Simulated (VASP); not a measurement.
Calculation: RPBE GGA, VASP's PBE PAW potentials (set 64) (plane waves; VASP 6.6.1).

A VASP calculation is set up with these files.

**INCAR**
```
! general
SYSTEM  = TiN
PREC    = Accurate
ENCUT   = 520
LREAL   = .FALSE.   ! projection in real space or not
LASPH   = .TRUE.   ! aspherical one-centre terms
ICHARG  = 11   ! fixed density

! electronic loop
EDIFF   = 1E-7   ! SCF stop (eV)
NELM    = 100
ALGO    = Normal
LMAXMIX = 4   ! l cut-off of mixed one-centre charges

! smearing
ISMEAR  = 0   ! Gaussian
SIGMA   = 0.05

! functional
GGA     = RP   ! RPBE

! output
LWAVE   = .FALSE.
LCHARG  = .FALSE.
LORBIT  = 11
```

KPOINTS:
```
k-points along high-symmetry lines
15
Line-mode
Reciprocal
  0.000000   0.000000   0.000000 ! GAMMA
  0.500000   0.000000   0.500000 ! X

  0.500000   0.000000   0.500000 ! X
  0.625000   0.250000   0.625000 ! U

  0.375000   0.375000   0.750000 ! K
  0.000000   0.000000   0.000000 ! GAMMA

  0.000000   0.000000   0.000000 ! GAMMA
  0.500000   0.500000   0.500000 ! L

  0.500000   0.500000   0.500000 ! L
  0.500000   0.250000   0.750000 ! W

  0.500000   0.250000   0.750000 ! W
  0.500000   0.000000   0.500000 ! X
```

POSCAR:
```
TiN
1
    0.0000000000     2.1378845919     2.1378845919
    2.1378845919     0.0000000000     2.1378845919
    2.1378845919     2.1378845919     0.0000000000
Ti N
1 1
Direct
  0.0000000000   0.0000000000   0.0000000000
  0.5000000000   0.5000000000   0.5000000000
```

POTCAR, in this order: Ti_sv N (PBE.64 set). Program: vasp_std. Read from the step before: CHGCAR.

What VASP printed:

**OUTCAR**
```
 ion  position               nearest neighbor table
   1  0.000  0.000  0.000-   2 2.14   2 2.14   2 2.14   2 2.14   2 2.14   2 2.14
   2  0.500  0.500  0.500-   1 2.14   1 2.14   1 2.14   1 2.14   1 2.14   1 2.14
  LATTYP: Found a face centered cubic cell.
 ALAT       =     4.2757691838
 Subroutine PRICEL returns:
 Original cell was already a primitive cell.
 Subroutine GETGRP returns: Found 48 space group operations
The static configuration has the point symmetry O_h .
The dynamic configuration has the point symmetry O_h .
 Subroutine INISYM returns: Found 48 space group operations
   k-points           NKPTS =     90   k-points in BZ     NKDIM =     90   number of bands    NBANDS=     12
   number of dos      NEDOS =    301   number of ions     NIONS =      2
   total plane-waves  NPLWV =  13824
   dimension x,y,z NGX =    24 NGY =   24 NGZ =   24
   dimension x,y,z NGXF=    48 NGYF=   48 NGZF=   48
   ions per type =               1   1
   PREC   = accura    normal or accurate (medium, high low for compatibility)
   ISTART =      0    job   : 0-new  1-cont  2-samecut
   ICHARG =     11    charge: 1-file 2-atom 10-const
   ISPIN  =      1    spin polarized calculation?
   LNONCOLLINEAR =      F non collinear calculations
   LSORBIT =      F    spin-orbit coupling
   INIWAV =      1    electr: 0-lowe 1-rand  2-diag
   ENCUT  =  520.0 eV  38.22 Ry    6.18 a.u.   5.62  5.62  5.62*2*pi/ulx,y,z
...
```

**OSZICAR**
```
       N       E                     dE             d eps       ncg     rms          rms(c)
DAV:   1     0.134781653006E+03    0.13478E+03   -0.90383E+03  2164   0.171E+03
DAV:   2    -0.538921087434E+01   -0.14017E+03   -0.13428E+03  2292   0.409E+02
DAV:   3    -0.159387728849E+02   -0.10550E+02   -0.10048E+02  2956   0.106E+02
DAV:   4    -0.164526454196E+02   -0.51387E+00   -0.50497E+00  2872   0.191E+01
DAV:   5    -0.164691827939E+02   -0.16537E-01   -0.16353E-01  2924   0.291E+00
DAV:   6    -0.164695044492E+02   -0.32166E-03   -0.32153E-03  2816   0.347E-01
DAV:   7    -0.164695119164E+02   -0.74672E-05   -0.74671E-05  2980   0.361E-02
DAV:   8    -0.164695119900E+02   -0.73614E-07   -0.74794E-07  2228   0.389E-03
   1 F= -.16469512E+02 E0= -.16467795E+02  d E =-.343310E-02
```

### OUTCAR
```
 val. band max:       10.6932731810   @ k =   0.0268   0.0268   0.0536

 cond. band min:      10.7135454988   @ k =   0.0357   0.0357   0.0357



 k-point     1 :       0.0000    0.0000    0.0000
  band No.  band energies     occupation
      1     -46.7983      2.00000
      2     -22.7258      2.00000
      3     -22.7258      2.00000
      4     -22.7258      2.00000
      5      -5.7862      2.00000
      6       9.2308      2.00000
      7       9.2308      2.00000
      8       9.2308      2.00000
      9      10.6724      1.50012
     10      10.6724      1.50012
     11      10.6724      1.50012
     12      11.8136      0.00000

 k-point     2 :       0.0357    0.0000    0.0357
  band No.  band energies     occupation
      1     -46.7969      2.00000
      2     -22.7330      2.00000
      3     -22.7281      2.00000
      4     -22.7281      2.00000
      5      -5.7545      2.00000
      6       8.9277      2.00000
      7       9.1338      2.00000
      8       9.1338      2.00000
      9      10.6343      1.92009
     10      10.8045      0.00220
     11      10.8045      0.00220
     12      11.8254      0.00000

 k-point     3 :       0.0714    0.0000    0.0714
  band No.  band energies     occupation
      1     -46.7927      2.00000
      2     -22.7543      2.00000
      3     -22.7350      2.00000
      4     -22.7350      2.00000
      5      -5.6620      2.00000
      6       8.2658      2.00000
      7       8.9175      2.00000
      8       8.9175      2.00000
      9      10.5239      2.00000
     10      11.1232      0.00000
     11      11.1232      0.00000
     12      11.8602      0.00000

 k-point     4 :       0.1071    0.0000    0.1071
  band No.  band energies     occupation
      1     -46.7860      2.00000
      2     -22.7879      2.00000
      3     -22.7461      2.00000
      4     -22.7461      2.00000
      5      -5.5168      2.00000
      6       7.5163      2.00000
      7       8.6774      2.00000
...
```

The density is held fixed in this step, so its total energy and stress have no physical meaning.

The compound is TiN in the rock salt structure. It was relaxed first. The electron count is odd and the run is not spin-polarised, which forces a metal.
